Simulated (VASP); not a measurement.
Input:

```yaml
crystal:
  lattice:
    - [1.32898, -2.31342, 0.00000]
    - [1.32898, 2.31342, 0.00000]
    - [0.00000, 0.00000, 4.82907]
  atoms:
    - { symbol: Zn, position: [0.33333, 0.66667, 0.25000] }
    - { symbol: Zn, position: [0.66667, 0.33333, 0.75000] }
```

These are PBE GGA, VASP's PBE PAW potentials (set 64) (plane waves; VASP) values and carry that method's errors. Settings: 480 eV cut-off, 14×14×8 Γ-centred mesh, first-order Methfessel-Paxton smearing of 0.10 eV, potentials Zn.

Problem. Give the stress tensor in GPa (positive for a compressed cell).

Solution. 
```
1.64  0.00  0.00
0.00  1.28  0.00
0.00  0.00  1.04
```
The pressure is its mean diagonal, 1.32 GPa.

The compound is Zn in the hcp structure. This cell was strained or had an atom moved on purpose.
